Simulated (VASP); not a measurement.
# NiOs2 in VASP: relaxation of the atoms with LDA

Aim: the relaxation of the atoms of NiOs2 with LDA.

Everything below comes from runs of VASP 6.6.1. Logs are shortened: lines on timing, memory, paths and dates and some standing lists are left out, and cuts for length are marked.

**1. Starting point**

The cell holds a slab with vacuum, 3 atoms: a = 2.734 Å, b = 2.734 Å, c = 18.235 Å, α = 90.00°, β = 90.00°, γ = 120.00°.

The cell was built by a generator and needn't be a form met in nature.

**2. Relaxation of the atoms, LDA, collinear spin, typed start**

INCAR reads:

```
SYSTEM = NiOs2
PREC = Accurate ; ENCUT = 520
EDIFF = 1E-6 ; ISMEAR = -1
SIGMA = 0.1 ; LREAL = .False.
LASPH = .True. ; NELM = 150
ALGO = Normal ; ISIF = 2
LWAVE = .False. ; LCHARG = .False.
ISPIN = 2 ; MAGMOM = 0 0 1
LORBIT = 11 ; LMAXMIX = 4
GGA = CA ; IBRION = 2
NSW = 80 ; EDIFFG = -0.01
KPAR = 4
```

KPOINTS reads:

```
Automatic mesh
0
Gamma
  16 16 1
  0 0 0
```

POSCAR reads:

```
NiOs2
1.0
    2.7340999700      0.0000000000      0.0000000000
   -1.3670499800      2.3678000300      0.0000000000
    0.0000000000      0.0000000000     18.2346850000
Os Ni
2 1
Direct
    0.0000000000      0.0000000000      0.3903512800
    0.6666666700      0.3333333300      0.5019500300
    0.3333333300      0.6666666700      0.6100296900
```

Potentials or basis: VASP PAW LDA potentials, release 64 (Os, Ni).

The run is started by

```console
$ cat potpaw_LDA.64/Os/POTCAR potpaw_LDA.64/Ni/POTCAR > POTCAR
$ mpirun -np 4 vasp_std > vasp.out
```

OUTCAR:

```text
SYSTEM = NiOs2
   PREC = Accurate
   ENCUT = 520
   EDIFF = 1E-6
   ISMEAR = -1
   LREAL = .False.
   LASPH = .True.
   NELM = 150
   ISIF = 2
   ISPIN = 2
   LORBIT = 11
   GGA = CA
   IBRION = 2
   NSW = 80
   EDIFFG = -0.01

 ion  position               nearest neighbor table
   1  0.000  0.000  0.390-   2 2.58   2 2.58   2 2.58
   2  0.667  0.333  0.502-   3 2.53   3 2.53   3 2.53   1 2.58   1 2.58   1 2.58
   3  0.333  0.667  0.610-   2 2.53   2 2.53   2 2.53

  LATTYP: Found a hexagonal cell.
 ALAT       =     2.7340999700
 C/A-ratio  =     6.6693556198

  Lattice vectors:

 A1 = (   2.7340999700,   0.0000000000,   0.0000000000)
 A2 = (  -1.3670499800,   2.3678000300,   0.0000000000)
 A3 = (   0.0000000000,   0.0000000000,  18.2346850000)

Analysis of symmetry for initial positions (statically):
=====================================================================
 Subroutine PRICEL returns:
 Original cell was already a primitive cell.

 Routine SETGRP: Setting up the symmetry group for a
 hexagonal supercell.

 Subroutine GETGRP returns: Found  6 space group operations
 (whereof  6 operations were pure point group operations)
 out of a pool of 24 trial point group operations.

The static configuration has the point symmetry C_3v.

Analysis of symmetry for dynamics (positions and initial velocities):
=====================================================================
 Subroutine PRICEL returns:
 Original cell was already a primitive cell.

 Routine SETGRP: Setting up the symmetry group for a
 hexagonal supercell.

 Subroutine GETGRP returns: Found  6 space group operations
 (whereof  6 operations were pure point group operations)
 out of a pool of 24 trial point group operations.

The dynamic configuration has the point symmetry C_3v.

Analysis of structural, dynamic, and magnetic symmetry:
=====================================================================
 Subroutine PRICEL returns:
 Original cell was already a primitive cell.

 Routine SETGRP: Setting up the symmetry group for a
 hexagonal supercell.

 Subroutine GETGRP returns: Found  6 space group operations
 (whereof  6 operations were pure point group operations)
 out of a pool of 24 trial point group operations.

The overall configuration has the point symmetry C_3v.

 Subroutine INISYM returns: Found  6 space group operations
 (whereof  6 operations are pure point group operations),
 and found     1 'primitive' translations

----------------------------------------------------------------------------------------

                                     Primitive cell

  volume of cell :     118.0477

  direct lattice vectors                    reciprocal lattice vectors
     2.734099970  0.000000000  0.000000000     0.365751074  0.211166480  0.000000000
    -1.367049980  2.367800030  0.000000000     0.000000000  0.422332962  0.000000000
     0.000000000  0.000000000 18.234685000     0.000000000  0.000000000  0.054840542

  length of vectors
     2.734099970  2.734099967 18.234685000     0.422332962  0.422332962  0.054840542

  position of ions in fractional coordinates (direct lattice)
     0.000000000  0.000000000  0.390351280
     0.666666670  0.333333330  0.501950030
     0.333333330  0.666666670  0.610029690

  ion indices of the primitive-cell ions
   primitive index   ion index
                 1           1
                 2           2
                 3           3

----------------------------------------------------------------------------------------

 KPOINTS: Automatic mesh

Automatic generation of k-mesh.
 Grid dimensions read from file:
 generate k-points for:   16   16    1

 Generating k-lattice:

  Cartesian coordinates                     Fractional coordinates (reciprocal lattice)
     0.022859442  0.013197905  0.000000000     0.062500000  0.000000000  0.000000000
     0.000000000  0.026395810  0.000000000     0.000000000  0.062500000  0.000000000
     0.000000000  0.000000000  0.054840542     0.000000000  0.000000000  1.000000000

  Length of vectors
     0.026395810  0.026395810  0.054840542

  Shift w.r.t. Gamma in fractional coordinates (k-lattice)
     0.000000000  0.000000000  0.000000000

 Subroutine IBZKPT returns following result:
 ===========================================

 Found     30 irreducible k-points:

 Following reciprocal coordinates:
            Coordinates               Weight
  0.000000  0.000000  0.000000      1.000000
  0.062500  0.000000  0.000000      6.000000
  0.125000  0.000000  0.000000      6.000000
  0.187500  0.000000  0.000000      6.000000
  0.250000  0.000000  0.000000      6.000000
  0.312500  0.000000  0.000000      6.000000
[... 16 lines left out ...]
  0.187500  0.187500  0.000000      6.000000
  0.250000  0.187500  0.000000     12.000000
 [... further k-points ...]
   k-points           NKPTS =     30   k-points in BZ     NKDIM =     30   number of bands    NBANDS=     18
   number of dos      NEDOS =    301   number of ions     NIONS =      3
   total plane-waves  NPLWV =  56000
   dimension x,y,z NGX =    20 NGY =   20 NGZ =  140
   dimension x,y,z NGXF=    40 NGYF=   40 NGZF=  280
   ions per type =               2   1
   NGX,Y,Z   is equivalent  to a cutoff of  12.16, 12.16, 12.76 a.u.
   NGXF,Y,Z  is equivalent  to a cutoff of  24.32, 24.32, 25.53 a.u.
 SYSTEM =  NiOs2
   PREC   = accura    normal or accurate (medium, high low for compatibility)
   ISTART =      0    job   : 0-new  1-cont  2-samecut
   ICHARG =      2    charge: 1-file 2-atom 10-const
   ISPIN  =      2    spin polarized calculation?
   LNONCOLLINEAR =      F non collinear calculations
   LSORBIT =      F    spin-orbit coupling
   LASPH  =      T    aspherical Exc in radial PAW
   ENCUT  =  520.0 eV  38.22 Ry    6.18 a.u.   5.08  5.08 33.90*2*pi/ulx,y,z
   NELM   =    150;   NELMIN=  2; NELMDL= -5     # of ELM steps
   EDIFF  = 0.1E-05   stopping-criterion for ELM
   LREAL  =      F    real-space projection
   EDIFFG = -.1E-01   stopping-criterion for IOM
   NSW    =     80    number of steps for IOM
   IBRION =      2    ionic relax: 0-MD 1-quasi-New 2-CG
   NFREE  =      1    steps in history (QN), initial steepest desc. (CG)
   ISIF   =      2    stress and relaxation
   ISYM   =      2    0-nonsym 1-usesym 2-fastsym
   POTIM  = 0.5000    time-step for ionic-motion
   TEBEG  =    0.0;   TEEND  =   0.0 temperature during run
   PSTRESS=    0.0 pullay stress
   NELECT =      26.0000    total number of electrons
   NUPDOWN=      -1.0000    fix difference up-down
   EMIN   =  10.00;   EMAX   =-10.00  energy-range for DOS
   EFERMI =   0.00;   METHOD = LEGACY
   ISMEAR =    -1;   SIGMA  =   0.10  broadening in eV -4-tet -1-fermi 0-gaus
   EFERMI_NEDOS =   21; number of points for ismear=-14 and -15
   IALGO  =     38    algorithm
   IMIX   =      4    mixing-type and parameters
     AMIX     =   0.40;   BMIX     =  1.00
     AMIX_MAG =   1.60;   BMIX_MAG =  1.00
  volume/ion in A,a.u.               =      39.35       265.54
  Fermi-wavevector in a.u.,A,eV,Ry     =   0.988659  1.868295 13.298981  0.977448
  Thomas-Fermi vector in A             =   2.120202
   LORBIT       =     11    0 simple, 1 ext, 2 COOP (PROOUT), +10 PAW based schemes
   GGA     = CA    functional components
   LHFCALC =     F    Hartree Fock is set to
   AEXX    =    0.0000 exact exchange contribution
   IVDW    =     0    specifies the selected vdW correction
   LEPSILON=     F    determine dielectric tensor
   LRPA    =     F    only Hartree local field effects (RPA)
 conjugate gradient relaxation of ions
 spin polarized calculation
  energy-cutoff  :      520.00
  volume of cell :      118.05
 maximum number of plane-waves:      3209
   NGX = 11   NGY = 11   NGZ = 67

--------------------------------------- Ionic step        1  -------------------------------------------

 number of electron      26.0000001 magnetization      -0.0002711

 number of electron      26.0000001 magnetization       0.0005261

 Free energy of the ion-electron system (eV)
  ---------------------------------------------------
  ext. energy  EPLUGINS =         0.00000000
  ---------------------------------------------------
  free energy    TOTEN  =       -29.13769124 eV

  energy without entropy =      -29.01227079  energy(sigma->0) =      -29.07498101

------------------------ aborting loop because EDIFF is reached ----------------------------------------

  FORCE on cell =-STRESS in cart. coord.  units (eV):
  Direction    XX          YY          ZZ          XY          YZ          ZX
  --------------------------------------------------------------------------------------
  -------------------------------------------------------------------------------------
  Total       -6.3116853     -6.3116853      0.1595655     -0.0000000      0.0000000     -0.0000000
  in kB      -85.6639792    -85.6639792      2.1656687     -0.0000002      0.0000000     -0.0000000
  external PRESSURE =     -56.3874299 kB  Pullay stress =       0.0000000 kB

 VOLUME and BASIS-vectors are now :
 -----------------------------------------------------------------------------
  energy-cutoff  :      520.00
  volume of cell :      118.05
      direct lattice vectors                 reciprocal lattice vectors
     2.734099970  0.000000000  0.000000000     0.365751074  0.211166480  0.000000000
    -1.367049980  2.367800030  0.000000000     0.000000000  0.422332962  0.000000000
     0.000000000  0.000000000 18.234685000     0.000000000  0.000000000  0.054840542
[... 75 lines left out ...]
 POSITION                                       TOTAL-FORCE (eV/Angst)
 -----------------------------------------------------------------------------------
      0.00000      0.00000      7.11519         0.000000      0.000000     -0.005971
      1.36705      0.78927      9.15540         0.000000      0.000000     -0.007606
     -0.00000      1.57853     11.12394        -0.000000      0.000000      0.013577
 -----------------------------------------------------------------------------------
    total drift:                               -0.000000      0.000000     -0.000050

  FREE ENERGIE OF THE ION-ELECTRON SYSTEM (eV)
  ---------------------------------------------------
  free  energy   TOTEN  =       -29.1379107396 eV

  energy  without entropy=      -29.0118681164  energy(sigma->0) =      -29.07488943

--------------------------------------- Ionic step        4  -------------------------------------------

 number of electron      26.0000001 magnetization       0.0001115

 Free energy of the ion-electron system (eV)
  ---------------------------------------------------
  ext. energy  EPLUGINS =         0.00000000
  ---------------------------------------------------
  free energy    TOTEN  =       -29.13791951 eV

  energy without entropy =      -29.01183169  energy(sigma->0) =      -29.07487560

 E-fermi :  -0.3074     XC(G=0):  -5.7668

 val. band max:       -0.3106855312   @ k =   0.4375   0.1250   0.0000
 cond. band min:      -0.3012526636   @ k =   0.3125   0.1250   0.0000
 fundamental gap:      0.0094328677
 Fermi energy:        -0.3073882688

 spin component 1

 k-point     1 :       0.0000    0.0000    0.0000
  band No.  band energies     occupation
      1     -10.0943      1.00000
      2      -7.9972      1.00000
      3      -5.9817      1.00000
      4      -3.5786      1.00000
      5      -3.5786      1.00000
      6      -3.1433      1.00000
[... 10 lines left out ...]
     17       0.5407      0.00021
     18       1.3847      0.00000
[... 463 lines left out ...]
 k-point    24 :       0.2500    0.1875    0.0000
  band No.  band energies     occupation
      1      -6.6162      1.00000
      2      -6.0679      1.00000
      3      -5.6836      1.00000
      4      -4.8600      1.00000
      5      -4.1474      1.00000
      6      -3.4837      1.00000
[... 10 lines left out ...]
     17       2.6720      0.00000
     18       4.2424      0.00000

 [... further k-points ...]

 spin component 2

 k-point     1 :       0.0000    0.0000    0.0000
  band No.  band energies     occupation
      1     -10.0943      1.00000
      2      -7.9972      1.00000
      3      -5.9816      1.00000
      4      -3.5785      1.00000
      5      -3.5785      1.00000
      6      -3.1433      1.00000
[... 10 lines left out ...]
     17       0.5408      0.00021
     18       1.3847      0.00000
[... 505 lines left out ...]
 POSITION                                       TOTAL-FORCE (eV/Angst)
 -----------------------------------------------------------------------------------
      0.00000      0.00000      7.11485        -0.000000     -0.000000     -0.002050
      1.36705      0.78927      9.15512         0.000000      0.000000     -0.003199
     -0.00000      1.57853     11.12456        -0.000000      0.000000      0.005249
 -----------------------------------------------------------------------------------
    total drift:                               -0.000000      0.000000      0.000176

  FREE ENERGIE OF THE ION-ELECTRON SYSTEM (eV)
  ---------------------------------------------------
  free  energy   TOTEN  =       -29.1379195137 eV

  energy  without entropy=      -29.0118316856  energy(sigma->0) =      -29.07487560

 reached required accuracy - stopping structural energy minimisation

 total charge

# of ion       s       p       d       tot
------------------------------------------
    1        0.666   0.612   6.165   7.443
    2        0.674   0.756   6.216   7.646
    3        0.457   0.336   8.370   9.163
--------------------------------------------------
tot          1.797   1.703  20.751  24.252

 magnetization (x)

# of ion       s       p       d       tot
------------------------------------------
    1        0.000   0.000   0.000   0.000
    2        0.000   0.000   0.000   0.000
    3        0.000   0.000   0.000   0.000
--------------------------------------------------
tot          0.000   0.000   0.000   0.000
```

Wall time 85 s (4 MPI ranks of AMD EPYC 9R14 (Zen 4), shared host); peak memory 0.25 GiB.

Results:

```
Free energy                                           : -29.1379 eV
Energy gained by relaxing                             : 0.1 meV/atom
Ionic steps                                           : 4
Largest force after relaxing                          : 0.005 eV/Å
Band gap on the k mesh                                : none (metal or under the smearing width)
Net moment                                            : 0.00 μB per cell
Valence electrons inside the program's atomic spheres : Os 7.44, 7.65; Ni 9.16
```

Forces in eV/Å, atoms in the order of the input:
```
Os   0.000  0.000 -0.002
Os   0.000  0.000 -0.003
Ni   0.000  0.000  0.005
```

The path:
| step | energy change (eV) | largest force (eV/Å) | pressure (GPa) |
| --- | --- | --- | --- |
| 1 | 0.0000 | 0.0872 | -5.64 |
| 2 | -0.0002 | 0.0542 | -5.83 |
| 3 | -0.0002 | 0.0136 | -5.77 |
| 4 | -0.0002 | 0.0052 | -5.81 |

Final structure:
```cif
data_structure
_symmetry_space_group_name_H-M 'P 1'
_symmetry_Int_Tables_number 1
_cell_length_a 2.7341
_cell_length_b 2.7341
_cell_length_c 18.2347
_cell_angle_alpha 90.000
_cell_angle_beta 90.000
_cell_angle_gamma 120.000
_cell_volume 118.05
loop_
_atom_site_label
_atom_site_type_symbol
_atom_site_fract_x
_atom_site_fract_y
_atom_site_fract_z
_atom_site_occupancy
Os1 Os 0.00000 0.00000 0.39018 1
Os2 Os 0.66667 0.33333 0.50207 1
Ni1 Ni 0.33333 0.66667 0.61008 1
```

Spin-orbit coupling is left out, which matters for the levels of Os.
